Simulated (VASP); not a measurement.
A convergence study with VASP on Zr (hcp): a few settings are varied, all else stays as given below, so the limit is that of these other settings.

```
Zr
1.0
    1.61500    -2.79726     0.00000
    1.61500     2.79726     0.00000
    0.00000     0.00000     5.15000
Zr
2
Direct
  0.33333   0.66667   0.25000
  0.66667   0.33333   0.75000
```

These are PBEsol GGA, VASP's PBE PAW potentials (set 64) (plane waves; VASP) values and carry that method's errors. The last row used: 550 eV cut-off, 21×21×11 Γ-centred mesh, second-order Methfessel-Paxton smearing of 0.40 eV, potentials Zr_sv.

```csv
setting,E (eV/atom),pressure (GPa),irreducible k-points
"ISMEAR = -1, SIGMA = 0.01, 7×7×4 mesh",-9.0689,-3.02,24
"ISMEAR = -1, SIGMA = 0.1, 7×7×4 mesh",-9.0711,-3.10,24
"ISMEAR = 0, SIGMA = 0.01, 7×7×4 mesh",-9.0690,-2.95,24
"ISMEAR = 0, SIGMA = 0.1, 7×7×4 mesh",-9.0694,-3.14,24
"ISMEAR = 1, SIGMA = 0.01, 7×7×4 mesh",-9.0690,-2.95,24
"ISMEAR = 1, SIGMA = 0.2, 7×7×4 mesh",-9.0689,-3.17,24
"ISMEAR = 2, SIGMA = 0.05, 7×7×4 mesh",-9.0689,-3.01,24
"ISMEAR = 2, SIGMA = 0.2, 7×7×4 mesh",-9.0693,-3.19,24
"ISMEAR = -1, SIGMA = 0.01, 15×15×8 mesh",-9.0732,-3.21,135
"ISMEAR = -1, SIGMA = 0.2, 15×15×8 mesh",-9.0668,-2.74,135
"ISMEAR = 0, SIGMA = 0.01, 15×15×8 mesh",-9.0732,-3.20,135
"ISMEAR = 0, SIGMA = 0.2, 15×15×8 mesh",-9.0732,-3.20,135
"ISMEAR = 1, SIGMA = 0.01, 15×15×8 mesh",-9.0732,-3.19,135
"ISMEAR = 1, SIGMA = 0.4, 15×15×8 mesh",[?],[?],135
"ISMEAR = 2, SIGMA = 0.05, 15×15×8 mesh",-9.0732,-3.22,135
"ISMEAR = 2, SIGMA = 0.4, 15×15×8 mesh",-9.0729,-3.25,135
"ISMEAR = -1, SIGMA = 0.05, 21×21×11 mesh",-9.0732,-3.20,288
"ISMEAR = -1, SIGMA = 0.2, 21×21×11 mesh",-9.0668,-2.74,288
"ISMEAR = 0, SIGMA = 0.05, 21×21×11 mesh",-9.0733,-3.19,288
"ISMEAR = 0, SIGMA = 0.2, 21×21×11 mesh",-9.0732,-3.19,288
"ISMEAR = 1, SIGMA = 0.05, 21×21×11 mesh",-9.0734,-3.19,288
"ISMEAR = 1, SIGMA = 0.4, 21×21×11 mesh",-9.0736,-3.32,288
"ISMEAR = 2, SIGMA = 0.1, 21×21×11 mesh",-9.0733,-3.18,288
"ISMEAR = 2, SIGMA = 0.4, 21×21×11 mesh",[?],-3.25,288
```

Task: What belongs in the gaps?

Result: 
- ISMEAR = 2, SIGMA = 0.4, 21×21×11 mesh, E (eV/atom): -9.0730
- ISMEAR = 1, SIGMA = 0.4, 15×15×8 mesh, E (eV/atom): -9.0735
- ISMEAR = 1, SIGMA = 0.4, 15×15×8 mesh, pressure (GPa): -3.31

VASP warned of too few bands at ISMEAR = -1, SIGMA = 0.2, 15×15×8 mesh; ISMEAR = -1, SIGMA = 0.2, 21×21×11 mesh.

Left out are rungs that failed or repeat a setting and relaxations that didn't move; long series are thinned to 24 rows.

The compound is Zr in the hcp structure. The cell was not relaxed at this level.
